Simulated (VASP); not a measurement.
# ZrBF (Cm) in VASP: reference runs

Reference runs on ZrBF: the cell as given.

All numbers are computed with VASP 6.6.1; they aren't measurements. Logs are shortened: lines on timing, memory, paths and dates and some standing lists are left out, and cuts for length are marked.

## 1. The crystal as given

It takes space group Cm (No. 8, monoclinic). Conventional cell: a = 4.691 Å, b = 4.419 Å, c = 3.175 Å, α = 90.00°, β = 94.42°, γ = 90.00°. Zr (site symmetry m) is surrounded by 1 F at 0.96 Å. B (site symmetry m) has 4 F at 2.39 to 2.73 Å and 4 Zr at 2.51 to 2.65 Å as nearest neighbours. F (site symmetry m) has 1 Zr at 0.96 Å as nearest neighbours.

The cell was built by a generator and needn't be a form met in nature.

## 2. Single point, PBE

File INCAR:

```
PREC = Accurate
ENCUT = 520
EDIFF = 1E-7
ISMEAR = -1
SIGMA = 0.05
LREAL = False
LASPH = True
NELM = 100
ALGO = Normal
ISIF = 2
LWAVE = False
LCHARG = False
GGA = PE
NBANDS = 18
```

File KPOINTS:

```
regular mesh
0
Gamma
  8 8 8
```

File POSCAR:

```
ZrBF
1.0
    2.3455777900     -2.2092715300      0.0000000000
    2.3455777900      2.2092715300      0.0000000000
   -0.2446808200      0.0000000000      3.1654655600
Zr B F
1 1 1
Direct
    0.4170000000      0.4170000000      0.5440000300
    0.0000000000      0.0000000000      0.0000000000
    0.5740000000      0.5740000000      0.3650000100
```

Potentials or basis: VASP PAW PBE potentials, release 64 (Zr_sv, B, F).

Launch:

```console
> cat potpaw_PBE.64/Zr_sv/POTCAR potpaw_PBE.64/B/POTCAR potpaw_PBE.64/F/POTCAR > POTCAR
> mpirun -np 1 vasp_std > vasp.out
```

OUTCAR:

```text
PREC = Accurate
   ENCUT = 520
   EDIFF = 1E-7
   ISMEAR = -1
   LREAL = False
   LASPH = True
   NELM = 100
   ISIF = 2
   GGA = PE

 ion  position               nearest neighbor table
   1  0.417  0.417  0.544-   3 0.96   2 2.51   2 2.52   3 2.65   2 2.65   2 2.65   3 2.77   3 2.77
                             2 2.85   2 2.85   2 2.99
   2  0.000  0.000  0.000-   1 2.51   1 2.52   1 2.65   1 2.65   1 2.85   1 2.85   1 2.99
   3  0.574  0.574  0.365-   1 0.96   1 2.65   1 2.77   1 2.77

 -----------------------------------------------------------------------------
|                                                                             |
|           W    W    AA    RRRRR   N    N  II  N    N   GGGG   !!!           |
|           W    W   A  A   R    R  NN   N  II  NN   N  G    G  !!!           |
|           W    W  A    A  R    R  N N  N  II  N N  N  G       !!!           |
|           W WW W  AAAAAA  RRRRR   N  N N  II  N  N N  G  GGG   !            |
|           WW  WW  A    A  R   R   N   NN  II  N   NN  G    G                |
|           W    W  A    A  R    R  N    N  II  N    N   GGGG   !!!           |
|                                                                             |
|     The distance between some ions is very small. Please check the          |
|     nearest-neighbor list in the OUTCAR file.                               |
|     I HOPE YOU KNOW WHAT YOU ARE DOING!                                     |
|                                                                             |
 -----------------------------------------------------------------------------

  LATTYP: Found a base centered monoclinic cell.
 ALAT       =     4.6911555800
 B/A-ratio  =     0.9418879815
 C/A-ratio  =     0.6767859140
 COS(beta)  =    -0.0770670579

  Lattice vectors:

 A1 = (   2.3455777900,  -2.2092715300,   0.0000000000)
 A2 = (   2.3455777900,   2.2092715300,   0.0000000000)
 A3 = (  -0.2446808200,   0.0000000000,   3.1654655600)

Analysis of symmetry for initial positions (statically):
=====================================================================
 Subroutine PRICEL returns:
 Original cell was already a primitive cell.

 Routine SETGRP: Setting up the symmetry group for a
 base centered monoclinic supercell.

 Subroutine GETGRP returns: Found  2 space group operations
 (whereof  2 operations were pure point group operations)
 out of a pool of  4 trial point group operations.

The static configuration has the point symmetry C_1h.

Analysis of symmetry for dynamics (positions and initial velocities):
=====================================================================
 Subroutine PRICEL returns:
 Original cell was already a primitive cell.

 Routine SETGRP: Setting up the symmetry group for a
 base centered monoclinic supercell.

 Subroutine GETGRP returns: Found  2 space group operations
 (whereof  2 operations were pure point group operations)
 out of a pool of  4 trial point group operations.

The dynamic configuration has the point symmetry C_1h.

 Subroutine INISYM returns: Found  2 space group operations
 (whereof  2 operations are pure point group operations),
 and found     1 'primitive' translations

----------------------------------------------------------------------------------------

                                     Primitive cell

  volume of cell :      32.8070

  direct lattice vectors                    reciprocal lattice vectors
     2.345577790 -2.209271530  0.000000000     0.213167093 -0.226318944  0.016477165
     2.345577790  2.209271530  0.000000000     0.213167093  0.226318944  0.016477165
    -0.244680820  0.000000000  3.165465560     0.000000000  0.000000000  0.315909297

  length of vectors
     3.222206676  3.222206676  3.174908017     0.311338997  0.311338997  0.315909297

  position of ions in fractional coordinates (direct lattice)
     0.417000000  0.417000000  0.544000030
     0.000000000  0.000000000  0.000000000
     0.574000000  0.574000000  0.365000010

  ion indices of the primitive-cell ions
   primitive index   ion index
                 1           1
                 2           2
                 3           3

----------------------------------------------------------------------------------------

 KPOINTS: regular mesh

Automatic generation of k-mesh.
 Grid dimensions read from file:
 generate k-points for:    8    8    8

 Generating k-lattice:

  Cartesian coordinates                     Fractional coordinates (reciprocal lattice)
     0.026645887 -0.028289868  0.002059646     0.125000000  0.000000000 -0.000000000
     0.026645887  0.028289868  0.002059646     0.000000000  0.125000000 -0.000000000
     0.000000000  0.000000000  0.039488662     0.000000000  0.000000000  0.125000000

  Length of vectors
     0.038917375  0.038917375  0.039488662

  Shift w.r.t. Gamma in fractional coordinates (k-lattice)
     0.000000000  0.000000000  0.000000000

 Subroutine IBZKPT returns following result:
 ===========================================

 Found    150 irreducible k-points:

 Following reciprocal coordinates:
            Coordinates               Weight
  0.000000  0.000000  0.000000      1.000000
  0.125000  0.000000 -0.000000      4.000000
  0.250000  0.000000 -0.000000      4.000000
  0.375000  0.000000  0.000000      4.000000
  0.500000  0.000000 -0.000000      2.000000
  0.125000  0.125000 -0.000000      2.000000
[... 16 lines left out ...]
  0.125000  0.000000  0.125000      4.000000
  0.250000  0.000000  0.125000      4.000000
 [... further k-points ...]
   k-points           NKPTS =    150   k-points in BZ     NKDIM =    150   number of bands    NBANDS=     18
   number of dos      NEDOS =    301   number of ions     NIONS =      3
   total plane-waves  NPLWV =  13824
   dimension x,y,z NGX =    24 NGY =   24 NGZ =   24
   dimension x,y,z NGXF=    48 NGYF=   48 NGZF=   48
   ions per type =               1   1   1
   NGX,Y,Z   is equivalent  to a cutoff of  12.38, 12.38, 12.57 a.u.
   NGXF,Y,Z  is equivalent  to a cutoff of  24.77, 24.77, 25.13 a.u.
 SYSTEM =  unknown system
   PREC   = accura    normal or accurate (medium, high low for compatibility)
   ISTART =      0    job   : 0-new  1-cont  2-samecut
   ICHARG =      2    charge: 1-file 2-atom 10-const
   ISPIN  =      1    spin polarized calculation?
   LNONCOLLINEAR =      F non collinear calculations
   LSORBIT =      F    spin-orbit coupling
   LASPH  =      T    aspherical Exc in radial PAW
   ENCUT  =  520.0 eV  38.22 Ry    6.18 a.u.   5.99  5.99  5.90*2*pi/ulx,y,z
   NELM   =    100;   NELMIN=  2; NELMDL= -5     # of ELM steps
   EDIFF  = 0.1E-06   stopping-criterion for ELM
   LREAL  =      F    real-space projection
   EDIFFG = 0.1E-05   stopping-criterion for IOM
   NSW    =      0    number of steps for IOM
   IBRION =     -1    ionic relax: 0-MD 1-quasi-New 2-CG
   NFREE  =      0    steps in history (QN), initial steepest desc. (CG)
   ISIF   =      2    stress and relaxation
   ISYM   =      2    0-nonsym 1-usesym 2-fastsym
   POTIM  = 0.5000    time-step for ionic-motion
   TEBEG  =    0.0;   TEEND  =   0.0 temperature during run
   PSTRESS=    0.0 pullay stress
   NELECT =      22.0000    total number of electrons
   NUPDOWN=      -1.0000    fix difference up-down
   EMIN   =  10.00;   EMAX   =-10.00  energy-range for DOS
   EFERMI =   0.00;   METHOD = LEGACY
   ISMEAR =    -1;   SIGMA  =   0.05  broadening in eV -4-tet -1-fermi 0-gaus
   EFERMI_NEDOS =   21; number of points for ismear=-14 and -15
   IALGO  =     38    algorithm
   IMIX   =      4    mixing-type and parameters
     AMIX     =   0.40;   BMIX     =  1.00
     AMIX_MAG =   1.60;   BMIX_MAG =  1.00
  volume/ion in A,a.u.               =      10.94        73.80
  Fermi-wavevector in a.u.,A,eV,Ry     =   1.432936  2.707857 27.936930  2.053306
  Thomas-Fermi vector in A             =   2.552509
   LORBIT       =      0    0 simple, 1 ext, 2 COOP (PROOUT), +10 PAW based schemes
   GGA     = PE    functional components
   LHFCALC =     F    Hartree Fock is set to
   AEXX    =    0.0000 exact exchange contribution
   IVDW    =     0    specifies the selected vdW correction
   LEPSILON=     F    determine dielectric tensor
   LRPA    =     F    only Hartree local field effects (RPA)
 non-spin polarized calculation
  energy-cutoff  :      520.00
  volume of cell :       32.81
 maximum number of plane-waves:       904
   NGX = 11   NGY = 11   NGZ = 11

 number of electron      22.0000018 magnetization

 Free energy of the ion-electron system (eV)
  ---------------------------------------------------
  ext. energy  EPLUGINS =         0.00000000
  ---------------------------------------------------
  free energy    TOTEN  =        50.82667962 eV

  energy without entropy =       50.82850219  energy(sigma->0) =       50.82759091

 E-fermi :   9.7418     XC(G=0): -11.8167

 val. band max:        9.7093015155   @ k =   0.1250   0.0000   0.1250
 cond. band min:       9.8556811824   @ k =  -0.2500   0.3750   0.3750
 fundamental gap:      0.1463796669
 Fermi energy:         9.7418461960

 k-point     1 :       0.0000    0.0000    0.0000
  band No.  band energies     occupation
      1     -57.5062      2.00000
      2     -28.7913      2.00000
      3     -24.3342      2.00000
      4     -24.3266      2.00000
      5     -15.8506      2.00000
      6      -8.7078      2.00000
[... 10 lines left out ...]
     17      20.1700      0.00000
     18      21.3944      0.00000

 k-point     2 :       0.1250    0.0000   -0.0000
  band No.  band energies     occupation
      1     -57.5049      2.00000
      2     -28.7984      2.00000
      3     -24.3691      2.00000
      4     -24.3236      2.00000
      5     -15.7979      2.00000
      6      -8.6963      2.00000
[... 10 lines left out ...]
     17      20.0350      0.00000
     18      21.3363      0.00000

 k-point     3 :       0.2500    0.0000   -0.0000
  band No.  band energies     occupation
      1     -57.5023      2.00000
      2     -28.8161      2.00000
      3     -24.4544      2.00000
      4     -24.3124      2.00000
      5     -15.6752      2.00000
      6      -8.6907      2.00000
[... 10 lines left out ...]
     17      19.6094      0.00000
     18      20.8236      0.00000

 k-point     4 :       0.3750    0.0000    0.0000
  band No.  band energies     occupation
      1     -57.4999      2.00000
      2     -28.8346      2.00000
      3     -24.5355      2.00000
      4     -24.3011      2.00000
      5     -15.5584      2.00000
      6      -8.6967      2.00000
[... 10 lines left out ...]
     17      19.2226      0.00000
     18      20.4294      0.00000

 k-point     5 :       0.5000    0.0000   -0.0000
  band No.  band energies     occupation
      1     -57.4989      2.00000
      2     -28.8424      2.00000
      3     -24.5679      2.00000
      4     -24.2965      2.00000
      5     -15.5116      2.00000
      6      -8.7005      2.00000
[... 10 lines left out ...]
     17      19.1434      0.00000
     18      20.2490      0.00000

 k-point     6 :       0.1250    0.1250   -0.0000
  band No.  band energies     occupation
      1     -57.5041      2.00000
      2     -28.8064      2.00000
      3     -24.3825      2.00000
      4     -24.3408      2.00000
      5     -15.7416      2.00000
      6      -8.6685      2.00000
[... 307 lines left out ...]
 k-point    21 :       0.5000    0.5000   -0.0000
  band No.  band energies     occupation
      1     -57.4917      2.00000
      2     -28.8867      2.00000
      3     -24.6547      2.00000
      4     -24.4046      2.00000
      5     -15.2074      2.00000
      6      -8.5706      2.00000
[... 10 lines left out ...]
     17      20.2575      0.00000
     18      21.4712      0.00000

 k-point    22 :       0.0000    0.0000    0.1250
  band No.  band energies     occupation
      1     -57.5046      2.00000
      2     -28.8050      2.00000
      3     -24.3689      2.00000
      4     -24.3280      2.00000
      5     -15.7769      2.00000
      6      -8.6134      2.00000
[... 10 lines left out ...]
     17      20.2208      0.00000
     18      21.1370      0.00000

 k-point    23 :       0.1250    0.0000    0.1250
  band No.  band energies     occupation
      1     -57.5037      2.00000
      2     -28.8109      2.00000
      3     -24.3889      2.00000
      4     -24.3420      2.00000
      5     -15.7319      2.00000
      6      -8.6094      2.00000
[... 10 lines left out ...]
     17      20.3157      0.00000
     18      21.0453      0.00000

 k-point    24 :       0.2500    0.0000    0.1250
  band No.  band energies     occupation
      1     -57.5010      2.00000
      2     -28.8275      2.00000
      3     -24.4675      2.00000
      4     -24.3378      2.00000
      5     -15.6136      2.00000
      6      -8.6184      2.00000
[... 10 lines left out ...]
     17      19.9693      0.00000
     18      20.9979      0.00000

 [... further k-points ...]

------------------------ aborting loop because EDIFF is reached ----------------------------------------

  FORCE on cell =-STRESS in cart. coord.  units (eV):
  Direction    XX          YY          ZZ          XY          YZ          ZX
  --------------------------------------------------------------------------------------
  -------------------------------------------------------------------------------------
  Total      193.1598570      4.1269615    103.9995337      0.0000000      0.0000000   -137.9096882
  in kB     9433.2410561    201.5461347   5078.9676814      0.0000000      0.0000000  -6735.0191315
  external PRESSURE =    4904.5849574 kB  Pullay stress =       0.0000000 kB

 VOLUME and BASIS-vectors are now :
 -----------------------------------------------------------------------------
  energy-cutoff  :      520.00
  volume of cell :       32.81
      direct lattice vectors                 reciprocal lattice vectors
     2.345577790 -2.209271530  0.000000000     0.213167093 -0.226318944  0.016477165
     2.345577790  2.209271530  0.000000000     0.213167093  0.226318944  0.016477165
    -0.244680820  0.000000000  3.165465560     0.000000000  0.000000000  0.315909297

 POSITION                                       TOTAL-FORCE (eV/Angst)
 -----------------------------------------------------------------------------------
      1.82311      0.00000      1.72201      -243.615314      0.000000    176.961767
      0.00000      0.00000      0.00000         1.053015      0.000000     -1.340766
      2.60341      0.00000      1.15539       242.562299      0.000000   -175.621001
 -----------------------------------------------------------------------------------
    total drift:                               -0.001748      0.000000     -0.000732

  FREE ENERGIE OF THE ION-ELECTRON SYSTEM (eV)
  ---------------------------------------------------
  free  energy   TOTEN  =        50.8266796249 eV

  energy  without entropy=       50.8285021912  energy(sigma->0) =       50.82759091
```

It took 30 s on 1 thread of Intel Xeon Platinum 8488C (Sapphire Rapids), shared host; peak memory 0.2 GiB.

Results:

```
Free energy            : 50.8267 eV
Pressure               : 490.5 GPa
Largest force          : 301.104 eV/Å
Band gap on the k mesh : 0.15 eV, indirect (least direct gap 0.48 eV)
```

Forces on the atoms (eV/Å):
```
Zr  -243.615    0.000  176.962
B      1.053    0.000   -1.341
F    242.562    0.000 -175.621
```

Stress tensor (GPa, compression positive):
```
 943.32    0.00 -673.50
   0.00   20.15    0.00
-673.50    0.00  507.90
```

Caveat: the pressure on the cell as given is tens of GPa; forces of over 1 eV/Å show positions far from the minimum, so gaps and moduli don't describe the material at rest. PBE gaps usually lie below the measured ones, often by a third to a half.
